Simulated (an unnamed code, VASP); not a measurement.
# BP (honeycomb BP, 1 layer) in two plane-wave programs

Wanted: the spread between two codes on one cell, functional and k mesh. The structure shown is the end of the unnamed-code relaxation below.

Method: plane waves, with VASP 6.6.1 beside it; PBE, in the unnamed code.

## 1. The structure

The cell holds 2 atoms: 1 P and 1 B. Its edges and angles: a = 3.214 Å, b = 3.214 Å, c = 15.000 Å, α = 90.0°, β = 90.0°, γ = 120.0°. Vacuum lies along c.

## 2. The unnamed code: relaxation, PBE

The unnamed code runs on its default PAW (the set named soft_2) files.

This run makes the geometry at which the two programs are then compared.

input.yaml reads:

```yaml
crystal:
  lattice:
    - [3.21, 0.0, 0.0]
    - [-1.605, 2.7799415461, 0.0]
    - [0.0, 0.0, 15.0]
  atoms:
    - { symbol: P, position: [0.6666666667, 0.3333333333, 0.5] }
    - { symbol: B, position: [0.3333333333, 0.6666666667, 0.5] }
kpoints:
  mp_grid: { grid: [12, 12, 1] }
hamiltonian:
  xc: pbe
scf:
  occupations: { method: fermi_dirac, width: 0.05 }
  convergence: { dr2_threshold: 1.0e-08 }
efield:
  axis: 3
  dipole_correction: true
  ramp_position: 0.97
  ramp_width: 0.04
relax:
  f_tol: 0.01
  cell: { fix: [c, alpha, beta] }
output:
  write_potential: true
  write_density: true
  volumetric_format: npy
```

Launch:

```console
dft run input.yaml --threads 2 --pin off --max-ram 4096MiB --backend cpu --events-out ev --progress --plain --runs-dir out
```

Numbers of over 12 decimals in the logs are rounded to 6 here.

What it wrote:

```text
Warning: relax.cell: scf.convergence.dr2_threshold = 1e-8 eV is looser than the 2e-10 eV advised for a relaxation that steers and ends on the stress (1e-10 eV for each atom of the cell: 2). What an SCF threshold leaves in a stress goes as its square root, and in the free energy as the threshold itself, and one threshold admits the most on a small cell: [figures from the program's tests cut] Set scf.convergence.dr2_threshold to 2e-10 eV or tighter. The threshold is an SCF's pass mark: one that does not reach it within its budget of iterations ends unconverged, or closes short of it on a stop that the run arms, and scf.convergence.dr2_threshold's page says what that costs each kind of run
Engine: dft, aarch64-unknown-linux-gnu
Pseudopotentials: kind: paw
Pseudopotential: P, paw, valence charge 5, recommended cutoff 420 eV (normal), P.paw
Pseudopotential: B, paw, valence charge 3, recommended cutoff 420 eV (normal), B.paw
Functional definition: PBE
  parameter kappa = 0.804
  parameter beta = 0.066725
  exchange = pbe_x(kappa = kappa, mu = beta*pi^2/3)
  correlation = pbe_c(beta = beta)
Crystal: 2 atoms, lattice volume = 133.854 Å³
Basis set: ecut = 420 eV, 2655 PW (Γ), exchange–correlation on 48×48×216 points (8 copies of the dense FFT grid, shifted against one another)
Bands: 8, of which v1, the nominal top of the filled ones, is band 4 counted from 1 (3 counted from 0)
Symmetry: 6 space group operations
k-points: 19 of 144 (time reversal used)
Non-local potential: P, projectors of the file, l = 0: 2, l = 1: 2, l = 2: 2
Non-local potential: B, projectors of the file, l = 0: 2, l = 1: 2, l = 2: 1
PAW form: soft (Blöchl's): semilocal exchange-correlation on the pseudo side does not see the compensation charge
PAW one-centre angular grid: P, 110 points (default); XC on 64 Gauss nodes
PAW one-centre angular grid: B, 110 points (default); XC on 64 Gauss nodes
Initial density: superposition of atomic densities (neutral atoms: chi_scale 0, normalization atom), corrected by the library's trained network
Initial wavefunctions: pseudopotential atomic-orbital guess
Functional: x = pbe(κ = 0.804, μ = 0.219515), c = pbe(β = 0.066725)
SCF iter   1: F=—  HF=-911.681593 eV  |F-HF|=—  |Δ(HF+E_count)|=         —  Δρ=1.09e-3  dr2=1.74e-3  ethr=1.77e-3  p=-0.001 e·Å  D=-1.43e-3 V/Å  ΔV_dip=0.02 eV  dr2_dipole=1.71e-6  V_vac-E_F(+/−)=4.64/4.61 eV  ⟨swp⟩=6.8  Hψ=1529  notcnv=0
efield: sawtooth ramp at fractional position 0.9700 (set: `efield.ramp_position`, or a place that a band, a saddle search or an elastic batch's reference lends), width 0.0400; the density the first Hamiltonian is built on has a dipole p = -0.001 e·Å; the dipole correction subtracts the counter field D = -1.43e-3 V/Å, which shifts the + side's vacuum level by +0.02 eV against the − side's; the planar-averaged density in the ramp window peaks in size at 1.2e-4 e/Å³
preconditioner: auto → none  [insulator: Δε(μ)=0.860 eV  Ē_g=11.238 eV  σ=0.050 eV  W_gap=1.00  n_scr=8 (ndim 8)  ℏωp=9.1 eV  f_vac=0.684  D(μ)=0.00/eV (n_scr^D=0)  ε∞_Penn≈1.7]
SCF iter   2: F=—  HF=-911.683233 eV  |F-HF|=—  |Δ(HF+E_count)|=   1.64e-3  Δρ=4.07e-4  dr2=1.98e-4  ethr=2.18e-5  p=-0.000 e·Å  D=-3.55e-4 V/Å  ΔV_dip=0.01 eV  dr2_dipole=1.75e-8  V_vac-E_F(+/−)=4.65/4.64 eV  ⟨swp⟩=2.5  Hψ=465  notcnv=0
SCF iter   3: F=—  HF=-911.683555 eV  |F-HF|=—  |Δ(HF+E_count)|=   3.22e-4  Δρ=1.75e-4  dr2=3.33e-5  ethr=2.47e-6  p=-0.000 e·Å  D=-5.09e-4 V/Å  ΔV_dip=0.01 eV  dr2_dipole=7.90e-7  V_vac-E_F(+/−)=4.66/4.65 eV  ⟨swp⟩=2.7  Hψ=276  notcnv=0
SCF iter   4: F=—  HF=-911.683638 eV  |F-HF|=—  |Δ(HF+E_count)|=   8.29e-5  Δρ=4.58e-5  dr2=1.32e-5  ethr=4.16e-7  p=0.000 e·Å  D=6.54e-4 V/Å  ΔV_dip=-0.01 eV  dr2_dipole=2.58e-6  V_vac-E_F(+/−)=4.66/4.67 eV  ⟨swp⟩=2.3  Hψ=282  notcnv=0
SCF iter   5: F=—  HF=-911.683635 eV  |F-HF|=—  |Δ(HF+E_count)|=   2.47e-6  Δρ=1.97e-5  dr2=8.13e-7  ethr=1.64e-7  p=-0.000 e·Å  D=-9.37e-5 V/Å  ΔV_dip=0.00 eV  dr2_dipole=5.52e-8  V_vac-E_F(+/−)=4.67/4.67 eV  ⟨swp⟩=2.0  Hψ=189  notcnv=0
SCF iter   6: F=—  HF=-911.683639 eV  |F-HF|=—  |Δ(HF+E_count)|=   3.36e-6  Δρ=8.05e-6  dr2=1.08e-7  ethr=1.02e-8  p=0.000 e·Å  D=2.26e-6 V/Å  ΔV_dip=-0.00 eV  dr2_dipole=1.23e-11  V_vac-E_F(+/−)=4.67/4.67 eV  ⟨swp⟩=2.5  Hψ=241  notcnv=0
SCF iter   7: F=-911.683639 eV  HF=-911.683639 eV  |F-HF|=5.20e-8  |Δ(HF+E_count)|=   1.61e-9  Δρ=1.71e-6  dr2=2.94e-9  ethr=1.25e-10  p=0.000 e·Å  D=1.73e-6 V/Å  ΔV_dip=-0.00 eV  dr2_dipole=1.45e-12  V_vac-E_F(+/−)=4.67/4.67 eV  ⟨swp⟩=8.3  Hψ=982  notcnv=0
SCF 1 converged in 7 iterations: F = -911.683639 eV  dr2 = 2.94e-9
[...]
preconditioner: auto → none  [insulator: Δε(μ)=0.901 eV  Ē_g=11.235 eV  σ=0.050 eV  W_gap=1.00  n_scr=8 (ndim 8)  ℏωp=9.1 eV  f_vac=0.685  D(μ)=0.00/eV (n_scr^D=0)  ε∞_Penn≈1.7]
SCF iter   2: F=—  HF=-911.683754 eV  |F-HF|=—  |Δ(HF+E_count)|=   1.01e-5  Δρ=4.04e-5  dr2=2.67e-6  ethr=4.83e-7  p=-0.000 e·Å  D=-2.84e-7 V/Å  ΔV_dip=0.00 eV  dr2_dipole=5.68e-13  V_vac-E_F(+/−)=4.67/4.67 eV  ⟨swp⟩=2.1  Hψ=210  notcnv=0
SCF iter   3: F=—  HF=-911.683752 eV  |F-HF|=—  |Δ(HF+E_count)|=   1.85e-6  Δρ=1.24e-5  dr2=1.71e-7  ethr=3.33e-8  p=0.000 e·Å  D=2.75e-7 V/Å  ΔV_dip=-0.00 eV  dr2_dipole=6.11e-13  V_vac-E_F(+/−)=4.67/4.67 eV  ⟨swp⟩=2.3  Hψ=224  notcnv=0
SCF iter   4: F=—  HF=-911.683752 eV  |F-HF|=—  |Δ(HF+E_count)|=   2.46e-8  Δρ=4.40e-6  dr2=1.73e-8  ethr=2.14e-9  p=-0.000 e·Å  D=-5.66e-7 V/Å  ΔV_dip=0.00 eV  dr2_dipole=1.73e-12  V_vac-E_F(+/−)=4.68/4.68 eV  ⟨swp⟩=2.6  Hψ=227  notcnv=0
SCF iter   5: F=-911.683752 eV  HF=-911.683752 eV  |F-HF|=3.45e-10  |Δ(HF+E_count)|=   1.01e-9  Δρ=7.24e-7  dr2=7.71e-10  ethr=1.25e-10  p=0.000 e·Å  D=2.45e-6 V/Å  ΔV_dip=-0.00 eV  dr2_dipole=3.51e-11  V_vac-E_F(+/−)=4.68/4.68 eV  ⟨swp⟩=9.1  Hψ=806  notcnv=0
SCF 3 converged in 5 iterations: F = -911.683752 eV  dr2 = 7.71e-10
relax step   3: F+E_penalty+E_count = -911.68375172 eV  Δ(F+E_penalty+E_count) = -1.736e-5 eV  max|allowed force component| = 2.029e-6 eV/Å  Δτ_max = 0.0000 Å  P = -0.000 GPa  Ω = 134.187 Å³  energy of the carried Pulay correction = -4.810e-5 eV  fix = [c, alpha, beta]  reactions: c -0.001 GPa  (5 SCF iters, accepted)
Initial wavefunctions: pseudopotential atomic-orbital guess (no wavefunctions were taken with the density)
iter 1 solved again at ethr=1.42e-6 eV; its pass at ethr=3.10e-3 eV (dr2=1.13e-4 eV) is discarded
SCF iter   1: F=—  HF=-911.683808 eV  |F-HF|=—  |Δ(HF+E_count)|=         —  Δρ=3.40e-6  dr2=2.59e-9  ethr=1.42e-6  p=0.000 e·Å  D=2.45e-6 V/Å  ΔV_dip=-0.00 eV  dr2_dipole=2.70e-11  V_vac-E_F(+/−)=4.68/4.68 eV  ⟨swp⟩=3.5  Hψ=2050  notcnv=0
efield: sawtooth ramp at fractional position 0.9700 (set: `efield.ramp_position`, or a place that a band, a saddle search or an elastic batch's reference lends), width 0.0400; the density the first Hamiltonian is built on has a dipole p = 0.000 e·Å; the dipole correction subtracts the counter field D = 2.45e-6 V/Å, which shifts the + side's vacuum level by -0.00 eV against the − side's; the planar-averaged density in the ramp window peaks in size at 1.6e-7 e/Å³
eigensolver tolerance schedule: the retry pair's looser diagonalisation over-reported the residual by 43748.06 of it (diagonalisation noise at an unbounded share of the residual, at the tolerance the schedule requests for it); recorded, not acted on — ethr = c·dr2/N_el stays at c = 1.0e-1
preconditioner: auto → none  [insulator: Δε(μ)=0.897 eV  Ē_g=11.239 eV  σ=0.050 eV  W_gap=1.00  n_scr=8 (ndim 8)  ℏωp=9.1 eV  f_vac=0.685  D(μ)=0.00/eV (n_scr^D=0)  ε∞_Penn≈1.7]
SCF iter   2: F=—  HF=-911.683813 eV  |F-HF|=—  |Δ(HF+E_count)|=   4.43e-6  Δρ=1.92e-6  dr2=1.66e-9  ethr=3.24e-11  p=-0.000 e·Å  D=-1.82e-6 V/Å  ΔV_dip=0.00 eV  dr2_dipole=9.82e-12  V_vac-E_F(+/−)=4.68/4.68 eV  ⟨swp⟩=14.7  Hψ=1388  notcnv=0
SCF iter   3: F=-911.683813 eV  HF=-911.683813 eV  |F-HF|=1.39e-7  |Δ(HF+E_count)|=   1.28e-7  Δρ=1.11e-6  dr2=2.56e-10  ethr=2.08e-11  p=0.000 e·Å  D=2.18e-7 V/Å  ΔV_dip=-0.00 eV  dr2_dipole=1.63e-12  V_vac-E_F(+/−)=4.68/4.68 eV  ⟨swp⟩=6.7  Hψ=938  notcnv=0
SCF 4 converged in 3 iterations: F = -911.683813 eV  dr2 = 2.56e-10
relax step   4: F+E_penalty+E_count = -911.68381284 eV  Δ(F+E_penalty+E_count) = -6.112e-5 eV  max|allowed force component| = 5.090e-7 eV/Å  Δτ_max = 0.0000 Å  P = +0.001 GPa  Ω = 134.187 Å³  fix = [c, alpha, beta]  reactions: c -0.000 GPa  stress off target by 9.37e-4 GPa on what of the cell is left free  SCF on the basis re-selected at this cell (its energy is not comparable with the rows above)  (3 SCF iters)
basis re-selected at this cell: Δ(F+E_penalty+E_count) = -6.112e-5 eV, ΔP = +0.001 GPa vs the last step (what re-selecting the basis moved, of the pressure what is left beyond the Pulay correction that the steps carried, after the strain that the cell walked since its last selection, with what the two solves' SCF thresholds leave and, on support functions, any second-order correction that the steps lacked; it is no m [...]
WARN: The output density's exchange-correlation potential varies sharply where the density is thin. Do not read a vacuum level from v_tot or v_xc, or from such a field of the output density. On a cell that repeats whose density bears no net charge and no dipole along the vacuum's axis use v_es (v_loc + v_h of the components); under efield.dipole_correction with no amplitude use v_es + v_field, which holds any externa [...]
SCF converged after 3 iterations
Free energy (F): -911.683813 eV
Harris-Foulkes:  -911.683813 eV  (|F-HF|=1.39e-7)
Internal energy: -911.683809 eV  (E = F + TS)
E sigma→0 (E₀):  -911.683811 eV
Entropy (-TS):   -0.000004 eV (-0.002 meV/atom)
Fermi energy:    -2.213955 eV
Dipole field:    D = -0.000002 V/Å  (p = -0.000001 e·Å, saw-weighted, corrected)
Work function:   Φ+ = 4.6752 eV   Φ− = 4.6752 eV
Levels:          The Fermi level and band energies are counted from a zero that moves with the ramp; work functions are not
--- Per-component energies (eV) ---
  E_band       = -69.412819
  E_kinetic    = 118.412817
  E_local      = -1313.436848  (includes V_loc(G=0)·N_el)
  E_nonlocal   = 45.928922
  E_hartree    = 593.944331
  E_xc         = -92.986404
  E_vxc        = -97.888623  (∫ρ·V_xc dr)
  E_paw        = -648.085865  (= ΣΔE_a)
  E_vpaw       = -10.317845  (= ΣTr[D̂ρ^β])
  E_aug_tail   = 0.000000  (compensation charges beyond the density's cutoff)
  E_efield     = 0.000000  (sawtooth field / dipole correction)
  E_vefield    = 0.000002  (∫n·V_field dr)
  E_ewald      = 384.539238
  E_smearing   = -0.000004  (= −TS)
  E_closure    = -0.000000  (closes the sum)
  Σ components = -911.683813   (vs F -911.683813, Δ=0.00e0)
--- Forces (eV/Å), atoms counted from 1 ---
  atom   1  P      0.00000000    -0.00000000     0.00000234
  atom   2  B      0.00000000    -0.00000000     0.00000132
  max |Σ_I F_I| component: 3.67e-6 eV/Å
--- Stress (GPa, compression-positive) ---
        0.000937       0.000000       0.000000
        0.000000       0.000937      -0.000000
       -0.000000      -0.000000      -0.000269
  P = ⅓ Tr σ = 0.0005 GPa (0.005 kbar)
--- Band table (eV; the first three rows and the last of 19) ---
  k-point 0: bands = ["-16.3397", "-6.7972", "-4.3242", "-4.3242", "1.0920", "1.9851", "1.9851", "2.3431"]
  k-point 1: bands = ["-16.2344", "-6.6829", "-4.8603", "-4.5278", "1.2092", "1.7972", "2.4128", "2.4741"]
  k-point 2: bands = ["-15.9213", "-6.3424", "-6.1217", "-4.9985", "1.2822", "1.6924", "2.8632", "3.3491"]
  k-point 18: bands = ["-12.9188", "-10.5719", "-8.9207", "-2.6625", "-1.7654", "3.7196", "4.6080", "5.7809"]
--- Relaxed structure (3 steps of the walk, 3 accepted, 1 SCFs on fresh bases) ---
  F+E_penalty+E_count = -911.68381284 eV   max|allowed force component| = 5.090e-7 eV/Å   (the final SCF, on the basis selected at the relaxed cell)
  cell:  # Å, volume = 134.1872 Å³
    - [3.213991, 0, 0]
    - [-1.606995, 2.783398, 0]
    - [0, 0, 15.0]
  atoms:
    - { symbol: P, position: [0.666667, 0.333333, 0.500000] }
    - { symbol: B, position: [0.333333, 0.666667, 0.500000] }
```

Run time: 4.8 s. Hardware: 2 threads of Arm Neoverse V1, shared host; peak memory 0.36 GiB.

(Continued in part 2 of 2.)

[Lines on the potential files, build, host, timing and source positions are cut from VASP's logs without a mark.]

[Logs are printed without paths, hosts, clocks, repeated set-up lines and the standing remarks that a program may print on its own settings, such as how far it seeks lower states.]

[Hosts, paths, dates, database ids (printed as entryN), source tags and the programs' standing remarks are cut or masked in the printed files.]

[VASP runs that did not converge can be left out without a line of their own.]
